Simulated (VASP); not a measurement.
Level of theory: PBEsol GGA, VASP's PBE PAW potentials (set 64) (plane waves; VASP 6.6.1).

VASP ran on this input.

INCAR:
```
# general
SYSTEM  = NiSb
PREC    = Accurate
ENCUT   = 400   # plane-wave cut-off (eV)
LREAL   = .FALSE.   # projection in real space or not
LASPH   = .TRUE.   # aspherical one-centre terms
ICHARG  = 11

# electronic loop
EDIFF   = 1E-7   # SCF stop (eV)
NELM    = 100   # most electronic steps
ALGO    = Normal
LMAXMIX = 4

# smearing
ISMEAR  = 0   # Gaussian
SIGMA   = 0.05   # width (eV)

# functional
GGA     = PS

# output
LWAVE   = .FALSE.
LCHARG  = .FALSE.
LORBIT  = 11   # lm-projected
```

POSCAR:
```
NiSb
1
    1.9574784943    -3.3904523681    -0.0000000000
    1.9574784943     3.3904523681    -0.0000000000
    0.0000000000    -0.0000000000     5.0754711915
Ni Sb
2 2
Direct
  0.0000000000   0.0000000000   0.5000000000
  0.0000000000   0.0000000000   0.0000000000
  0.3333330000   0.6666670000   0.2500000000
  0.6666670000   0.3333330000   0.7500000000
```

File KPOINTS:
```
k-points along high-symmetry lines
10
Line-mode
Reciprocal
  0.000000   0.000000   0.000000 ! GAMMA
 -0.000000   0.500000   0.000000 ! M

 -0.000000   0.500000   0.000000 ! M
 -0.333333   0.666667   0.000000 ! K

 -0.333333   0.666667   0.000000 ! K
  0.000000   0.000000   0.000000 ! GAMMA

  0.000000   0.000000   0.000000 ! GAMMA
  0.000000   0.000000   0.500000 ! A

  0.000000   0.000000   0.500000 ! A
 -0.000000   0.500000   0.500000 ! L

 -0.000000   0.500000   0.500000 ! L
 -0.333333   0.666667   0.500000 ! H

 -0.333333   0.666667   0.500000 ! H
  0.000000   0.000000   0.500000 ! A

 -0.000000   0.500000   0.500000 ! L
 -0.000000   0.500000   0.000000 ! M

 -0.333333   0.666667   0.500000 ! H
 -0.333333   0.666667   0.000000 ! K
```

POTCAR, in this order: Ni Sb (PBE.64 set). Program: vasp_std. Read from the step before: CHGCAR.

The resulting files:

File OUTCAR:
```
 ion  position               nearest neighbor table
   1  0.000  0.000  0.500-   2 2.54   2 2.54   4 2.59   3 2.59   4 2.59   3 2.59   4 2.59   3 2.59
  LATTYP: Found a hexagonal cell.
 ALAT       =     3.9149571282
 C/A-ratio  =     1.2964308485
 Subroutine PRICEL returns:
 Original cell was already a primitive cell.
 Subroutine GETGRP returns: Found 24 space group operations
The static configuration has the point symmetry D_3d.
 The point group associated with its full space group is D_6h.
The dynamic configuration has the point symmetry D_3d.
 Subroutine INISYM returns: Found 24 space group operations
   k-points           NKPTS =     90   k-points in BZ     NKDIM =     90   number of bands    NBANDS=     19
   number of dos      NEDOS =    301   number of ions     NIONS =      4
   total plane-waves  NPLWV =  28224
   dimension x,y,z NGX =    28 NGY =   28 NGZ =   36
   dimension x,y,z NGXF=    56 NGYF=   56 NGZF=   72
   ions per type =               2   2
   PREC   = accura    normal or accurate (medium, high low for compatibility)
   ISTART =      0    job   : 0-new  1-cont  2-samecut
   ICHARG =     11    charge: 1-file 2-atom 10-const
   ISPIN  =      1    spin polarized calculation?
   LNONCOLLINEAR =      F non collinear calculations
   LSORBIT =      F    spin-orbit coupling
   INIWAV =      1    electr: 0-lowe 1-rand  2-diag
   ENCUT  =  400.0 eV  29.40 Ry    5.42 a.u.   6.38  6.38  8.28*2*pi/ulx,y,z
   NELM   =    100;   NELMIN=  2; NELMDL= -5     # of ELM steps
   EDIFF  = 0.1E-06   stopping-criterion for ELM
   LREAL  =      F    real-space projection
   NLSPLINE    = F    spline interpolate recip. space projectors
   LMAXMIX     =    4 max onsite mixed and CHGCAR
   VOSKOWN=      0    Vosko Wilk Nusair interpolation
   EDIFFG = 0.1E-05   stopping-criterion for IOM
   NSW    =      0    number of steps for IOM
   NBLOCK =      1;   KBLOCK =      1    inner block; outer block
   IBRION =     -1    ionic relax: 0-MD 1-quasi-New 2-CG
   NFREE  =      0    steps in history (QN), initial steepest desc. (CG)
   ISIF   =      2    stress and relaxation
   ISYM   =      2    0-nonsym 1-usesym 2-fastsym
   TEIN   =    0.0    initial temperature
   TEBEG  =    0.0;   TEEND  =   0.0 temperature during run
   SMASS  =  -3.00    Nose mass-parameter (am)
   PSTRESS=    0.0 pullay stress
   NELECT =      30.0000    total number of electrons
   EFERMI =   0.00;   METHOD = LEGACY
   ISMEAR =     0;   SIGMA  =   0.05  broadening in eV -4-tet -1-fermi 0-gaus
   IALGO  =     38    algorithm
   LDIAG  =      T    sub-space diagonalisation (order eigenvalues)
   IMIX   =      4    mixing-type and parameters
     AMIX     =   0.40;   BMIX     =  1.00
     AMIX_MAG =   1.60;   BMIX_MAG =  1.00
     AMIN     =   0.10
   GGA     = PS    functional components
   VOSKOWN =     0    Vosko Wilk Nusair interpolation
   LHFCALC =     F    Hartree Fock is set to
   LHFONE  =     F    Hartree Fock one center treatment
   AEXX    =    0.0000 exact exchange contribution
   IVDW    =     0    specifies the selected vdW correction
   LEPSILON=     F    determine dielectric tensor
   LRPA    =     F    only Hartree local field effects (RPA)
  energy-cutoff  :      400.00
  volume of cell :       67.37
      direct lattice vectors                 reciprocal lattice vectors
     1.957478494 -3.390452368  0.000000000     0.255430648 -0.147472946  0.000000000
     1.957478494  3.390452368  0.000000000     0.255430648  0.147472946  0.000000000
     0.000000000  0.000000000  5.075471192     0.000000000  0.000000000  0.197026042
 k-point     1 :   0.0000 0.0000 0.0000  plane waves:    1229
 k-point     2 :   0.0000 0.0556 0.0000  plane waves:    1233
 k-point     3 :   0.0000 0.1111 0.0000  plane waves:    1233
 k-point     4 :   0.0000 0.1667 0.0000  plane waves:    1241
 k-point     5 :   0.0000 0.2222 0.0000  plane waves:    1243
 k-point     6 :   0.0000 0.2778 0.0000  plane waves:    1241
 k-point     7 :   0.0000 0.3333 0.0000  plane waves:    1227
 k-point     8 :   0.0000 0.3889 0.0000  plane waves:    1215
 k-point     9 :   0.0000 0.4444 0.0000  plane waves:    1219
...
```

File OSZICAR:
```
       N       E                     dE             d eps       ncg     rms          rms(c)
DAV:   1     0.146272262317E+03    0.14627E+03   -0.10839E+04  3420   0.134E+03
DAV:   2    -0.148145900723E+02   -0.16109E+03   -0.15684E+03  3480   0.298E+02
DAV:   3    -0.221128650814E+02   -0.72983E+01   -0.70456E+01  4005   0.762E+01
DAV:   4    -0.222826477525E+02   -0.16978E+00   -0.16860E+00  3779   0.109E+01
DAV:   5    -0.222880208442E+02   -0.53731E-02   -0.53715E-02  4358   0.203E+00
DAV:   6    -0.222882018538E+02   -0.18101E-03   -0.18100E-03  4359   0.303E-01
DAV:   7    -0.222882054886E+02   -0.36348E-05   -0.36354E-05  4469   0.361E-02
DAV:   8    -0.222882056091E+02   -0.12056E-06   -0.12060E-06  3026   0.457E-03
DAV:   9    -0.222882056117E+02   -0.25980E-08   -0.24063E-08  2323   0.115E-03
   1 F= -.22288206E+02 E0= -.22286373E+02  d E =-.366466E-02
```

File OUTCAR:
```
 val. band max:       10.3802429695   @ k =  -0.0741   0.1481   0.5000

 cond. band min:      10.3988428990   @ k =  -0.2222   0.6111   0.0000



 k-point     1 :       0.0000    0.0000    0.0000
  band No.  band energies     occupation
      1      -3.0189      2.00000
      2       1.6925      2.00000
      3       3.7738      2.00000
      4       6.0827      2.00000
      5       6.0827      2.00000
      6       6.8548      2.00000
      7       7.4724      2.00000
      8       7.4724      2.00000
      9       7.9503      2.00000
     10       7.9503      2.00000
     11       8.7666      2.00000
     12       8.7666      2.00000
     13      10.1180      2.00000
     14      10.6950      0.00000
     15      10.6950      0.00000
     16      12.6305      0.00000
     17      12.6306      0.00000
     18      13.2024      0.00000
     19      14.2623      0.00000

 k-point     2 :       0.0000    0.0556    0.0000
  band No.  band energies     occupation
      1      -2.9795      2.00000
      2       1.6896      2.00000
      3       3.8181      2.00000
      4       6.0755      2.00000
      5       6.0914      2.00000
      6       6.8419      2.00000
      7       7.4414      2.00000
      8       7.4556      2.00000
      9       7.9261      2.00000
     10       7.9575      2.00000
     11       8.7644      2.00000
     12       8.7669      2.00000
     13      10.1052      2.00000
     14      10.3550      1.75102
     15      10.5360      0.00007
     16      12.3070      0.00000
     17      12.7807      0.00000
     18      13.7600      0.00000
     19      14.1989      0.00000

 k-point     3 :       0.0000    0.1111    0.0000
  band No.  band energies     occupation
      1      -2.8615      2.00000
      2       1.6778      2.00000
      3       3.9504      2.00000
      4       6.0467      2.00000
      5       6.1169      2.00000
      6       6.7938      2.00000
      7       7.3511      2.00000
      8       7.4083      2.00000
...
```

The density is held fixed in this step, so its total energy and stress have no physical meaning. Unless said otherwise, spin-orbit coupling is left out, though it shifts the bands of the heavy elements here.

NiSb comes out as a metal. The printed "val. band max" and "cond. band min" are only the sampled levels on either side of the Fermi level, and their difference is no band gap. The Fermi level and occupations here come from the k-points on the path, not from a uniform mesh.

The compound is NiSb in the NiAs type structure. It was relaxed first. The run is not spin-polarised, so no magnetic state was tried.
